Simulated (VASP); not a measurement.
VASP runs on CoAl (CsCl type) share one base input (PBE GGA, plane waves, VASP's PBE PAW potentials (set 64)) and change the settings named in each case.

**INCAR**
```
SYSTEM = CoAl
PREC = Accurate
ENCUT = 400
EDIFF = 1E-6
NELM = 100
ALGO = Normal
LREAL = .FALSE.
LASPH = .TRUE.
ISMEAR = 1
SIGMA = 0.1
GGA = PE
LMAXMIX = 4
LWAVE = .FALSE.
LCHARG = .FALSE.
ISIF = 2
```

### POSCAR
```
CoAl
1
    2.9372940000     0.0000000000     0.0000000000
    0.0000000000     2.7937010000     0.0000000000
    0.0000000000     0.0000000000     2.8296490000
Al Co
1 1
Direct
  0.5000000000   0.5000000000   0.5000000000
  0.0326610000   0.0000000000   0.0000000000
```

### KPOINTS
```
Automatic mesh
0
Gamma
11 12 12
0 0 0
```

POTCAR, in this order: Al Co (PBE.64 set). Program: vasp_std.

```
change                                                                              E(σ→0) (eV/atom)  pressure (GPa)  largest force (eV/Å)  −TS (eV)
----------------------------------------------------------------------------------  ----------------  --------------  --------------------  --------
base run                                                                                     -5.9704            0.46                 0.702   -0.0007
LDAU = .TRUE., LDAUJ = 0 0, LDAUL = -1 2, LDAUTYPE = 2, LDAUU = 0 1.0                        -5.5294           -1.03                 0.682   -0.0006
LDAU = .TRUE., LDAUJ = 0 0, LDAUL = -1 2, LDAUTYPE = 2, LDAUU = 0 2.0                        -5.0953           -2.48                 0.662   -0.0007
LDAU = .TRUE., LDAUJ = 0 0, LDAUL = -1 2, LDAUTYPE = 2, LDAUU = 0 3.0                        -4.6687           -3.94                 0.642   -0.0009
LDAU = .TRUE., LDAUJ = 0 0, LDAUL = -1 2, LDAUTYPE = 2, LDAUU = 0 4.0                        -4.2501           -5.44                 0.620   -0.0009
LDAU = .TRUE., LDAUJ = 0 0, LDAUL = -1 2, LDAUTYPE = 2, LDAUU = 0 5.0                        -3.8404           -6.81                 0.599   -0.0003
LDAU = .TRUE., LDAUJ = 0 0, LDAUL = -1 2, LDAUTYPE = 2, LDAUU = 0 6.0                        -3.4400               …                     …    0.0004
LDAU = .TRUE., LDAUJ = 0 0, LDAUL = -1 2, LDAUTYPE = 2, LDAUU = 0 8.0                        -2.6691           -9.96                 0.543    0.0005
LDAU = .TRUE., LDAUJ = 0 0, LDAUL = -1 2, LDAUTYPE = 2, LDAUU = 0 5.0, LMAXMIX = 2           -3.8404           -6.53                 0.599   -0.0003
```

Problem. Complete the blanks.

Solution. 
- LDAU = .TRUE., LDAUJ = 0 0, LDAUL = -1 2, LDAUTYPE = 2, LDAUU = 0 6.0, pressure (GPa): -8.06
- LDAU = .TRUE., LDAUJ = 0 0, LDAUL = -1 2, LDAUTYPE = 2, LDAUU = 0 6.0, largest force (eV/Å): 0.579

Energies of different potentials or functionals have different zeros. LMAXMIX only sets which on-site terms are mixed between steps, so the different pressures of the two runs at U = 5 eV show incomplete self-consistency, not a physical effect. With Methfessel-Paxton smearing (ISMEAR = 1), −TS is a smearing term that can take either sign, not a physical entropy.

Left out are runs that ran out of time, are held back, or changed the cell or the kind of run, fixed moments of cells without a moment, rows past the twelfth, gaps on odd meshes, pressures of charged cells and columns that move by less than the noise.

The compound is CoAl in the CsCl type structure. The cell was not relaxed at this level, it is distorted from the ideal structure. The run is not spin-polarised, so no magnetic state was tried.
